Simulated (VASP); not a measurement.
Level of theory: PBEsol GGA, VASP's PBE PAW potentials (set 64) (plane waves; VASP).

VASP ran on this input.

File POSCAR:
```
TlCl
1
    3.8400000000     0.0000000000     0.0000000000
    0.0000000000     3.8400000000     0.0000000000
    0.0000000000     0.0000000000     3.8400000000
Tl Cl
1 1
Direct
  0.0000000000   0.0000000000   0.0000000000
  0.5000000000   0.5000000000   0.5000000000
```

### INCAR
```
ALGO = Normal
EDIFF = 1E-6
EDIFFG = -0.01
ENCUT = 480
GGA = PS
IBRION = 2
ISIF = 3
ISMEAR = 0
LASPH = .True.
LCHARG = .False.
LMAXMIX = 4
LREAL = .False.
LWAVE = .False.
NELM = 100
NSW = 60
PREC = Accurate
SIGMA = 0.05
SYSTEM = TlCl
```

### KPOINTS
```
Automatic mesh
0
gamma
  6 6 6
```

POTCAR, in this order: Tl_d Cl (PBE.64 set). Program: vasp_std.

Output

**OSZICAR**
```
       N       E                     dE             d eps       ncg     rms          rms(c)
DAV:   1     0.953192843967E+02    0.95319E+02   -0.96714E+03   584   0.118E+03
DAV:   2    -0.242776468767E+01   -0.97747E+02   -0.94845E+02   692   0.245E+02
DAV:   3    -0.676268064714E+01   -0.43349E+01   -0.43237E+01   614   0.468E+01
DAV:   4    -0.679695297312E+01   -0.34272E-01   -0.34267E-01   674   0.497E+00
DAV:   5    -0.679738749454E+01   -0.43452E-03   -0.43452E-03   638   0.553E-01    0.317E+00
DAV:   6    -0.648123799250E+01    0.31615E+00   -0.64828E-01   638   0.490E+00    0.196E+00
DAV:   7    -0.645725395480E+01    0.23984E-01   -0.11311E-01   584   0.184E+00    0.116E+00
DAV:   8    -0.645463370786E+01    0.26202E-02   -0.16871E-02   626   0.103E+00    0.190E-01
DAV:   9    -0.645442823695E+01    0.20547E-03   -0.15522E-03   646   0.232E-01    0.886E-02
DAV:  10    -0.645454118820E+01   -0.11295E-03   -0.23172E-04   572   0.100E-01    0.269E-02
DAV:  11    -0.645453886638E+01    0.23218E-05   -0.96908E-06   710   0.223E-02    0.114E-02
DAV:  12    -0.645453899143E+01   -0.12505E-06   -0.15462E-06   518   0.108E-02
   1 F= -.64545390E+01 E0= -.64545390E+01  d E =-.645454E+01
       N       E                     dE             d eps       ncg     rms          rms(c)
DAV:   1    -0.676342130009E+01   -0.30888E+00   -0.55541E+00   560   0.204E+01    0.315E+00
DAV:   2    -0.650187197235E+01    0.26155E+00   -0.57286E-01   560   0.613E+00    0.955E-01
DAV:   3    -0.646951492559E+01    0.32357E-01   -0.12337E-01   560   0.296E+00    0.687E-01
DAV:   4    -0.646869305104E+01    0.82187E-03   -0.33633E-03   590   0.477E-01    0.227E-01
DAV:   5    -0.646863171903E+01    0.61332E-04   -0.44533E-04   608   0.153E-01    0.636E-02
DAV:   6    -0.646864042265E+01   -0.87036E-05   -0.40676E-05   560   0.468E-02    0.180E-02
DAV:   7    -0.646864073364E+01   -0.31098E-06   -0.34048E-06   584   0.137E-02
   2 F= -.64686407E+01 E0= -.64686407E+01  d E =-.141017E-01
       N       E                     dE             d eps       ncg     rms          rms(c)
DAV:   1    -0.654016317524E+01   -0.71523E-01   -0.13234E+00   560   0.101E+01    0.154E+00
DAV:   2    -0.647854228386E+01    0.61621E-01   -0.13124E-01   560   0.294E+00    0.472E-01
DAV:   3    -0.647062470268E+01    0.79176E-02   -0.29932E-02   560   0.146E+00    0.353E-01
DAV:   4    -0.647044260279E+01    0.18210E-03   -0.84911E-04   582   0.238E-01    0.101E-01
DAV:   5    -0.647042744661E+01    0.15156E-04   -0.13186E-04   608   0.835E-02    0.281E-02
DAV:   6    -0.647042949248E+01   -0.20459E-05   -0.10912E-05   560   0.251E-02    0.839E-03
DAV:   7    -0.647042965472E+01   -0.16225E-06   -0.80640E-07   310   0.724E-03
   3 F= -.64704297E+01 E0= -.64704297E+01  d E =-.158907E-01
```

**OUTCAR**
```
------------------------ aborting loop because EDIFF is reached ----------------------------------------
  FORCE on cell =-STRESS in cart. coord.  units (eV):
  Direction    XX          YY          ZZ          XY          YZ          ZX
  --------------------------------------------------------------------------------------
  Total        0.0015860      0.0015860      0.0015860     -0.0000000      0.0000000     -0.0000000
  in kB        0.0475506      0.0475506      0.0475506     -0.0000000      0.0000000     -0.0000000
  external PRESSURE =       0.0475506 kB  Pullay stress =       0.0000000 kB
  volume of cell :       53.44
      direct lattice vectors                 reciprocal lattice vectors
     3.766639790  0.000000000  0.000000000     0.265488620  0.000000000 -0.000000000
     0.000000000  3.766639790  0.000000000     0.000000000  0.265488620  0.000000000
     0.000000000  0.000000000  3.766639790     0.000000000  0.000000000  0.265488620
  FREE ENERGIE OF THE ION-ELECTRON SYSTEM (eV)
  ---------------------------------------------------
  free  energy   TOTEN  =        -6.4704296547 eV

  energy  without entropy=       -6.4704296547  energy(sigma->0) =       -6.47042965

 reached required accuracy - stopping structural energy minimisation
```
(Selected blocks of OUTCAR.)

File CONTCAR:
```
TlCl
   1.00000000000000
     3.7666397900679609    0.0000000000000000    0.0000000000000000
     0.0000000000000000    3.7666397900679609    0.0000000000000000
     0.0000000000000000    0.0000000000000000    3.7666397900679609
  Tl              Cl
     1     1
Direct
     0.0000000000000000    0.0000000000000000    0.0000000000000000
     0.5000000000000000    0.5000000000000000    0.5000000000000000
```

Energy and stress use the plane-wave basis of the starting cell.

The compound is TlCl in the CsCl type structure. This run relaxes it. Symmetry was kept, so distortions that lower it aren't found.
